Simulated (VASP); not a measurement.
Write the native input for VASP 6.6.1 that does the following.

```yaml
Task: single point
Functional: PBEsol
Potentials_or_basis: VASP PAW PBE potentials, release 64 (Ac, S)
Cutoff: 520 eV
k_mesh: 10 × 10 × 10
Occupations: gaussian, width 0.05 eV
Spin: no spin polarisation
Dipole_correction: no
Further_INCAR_settings: ALGO = Normal; EDIFF = 1e-06; NBANDS = 16
```

The structure of AcS lies in POSCAR:

```
AcS
1.0
    3.6936792980      0.0000000000      0.0000000000
    0.0000000000      3.6936792980      0.0000000000
    0.0000000000      0.0000000000      3.6936792980
Ac S
1 1
Direct
    0.0000000000      0.0000000000      0.0000000000
    0.5000000000      0.5000000000      0.5000000000
```

The cell comes from a database or a generator and needn't be the stable form of this composition.

These files were run (other wordings do the same):

INCAR

```
SYSTEM = AcS
  PREC = Accurate
  ENCUT = 520
  EDIFF = 1E-6
  ISMEAR = 0
  SIGMA = 0.05
  LREAL = .False.
  LASPH = .True.
  NELM = 60
  ALGO = Normal
  ISIF = 2
  LWAVE = .False.
  LCHARG = .False.
  GGA = PS
  NBANDS = 16
```

KPOINTS

```
regular mesh
0
Gamma
  10 10 10
  0 0 0
```

Potentials or basis: VASP PAW PBE potentials, release 64 (Ac, S).

The run is started by

```console
$ cat potpaw_PBE.64/Ac/POTCAR potpaw_PBE.64/S/POTCAR > POTCAR
$ mpirun -np 1 vasp_std > vasp.out
```

Results of the run:

The pressure is -2.4 GPa and the band gap on the k mesh is none (metal or under the smearing width).

Caveat: the PAW data sets were made with another functional, which shifts forces and pressure a little; spin-orbit coupling is left out, which moves the levels of the heavy elements.

Run time: 15 s on 1 thread of Intel(R) Xeon(R) 6975P-C (Granite Rapids) (shared host), peak memory 0.19 GiB.
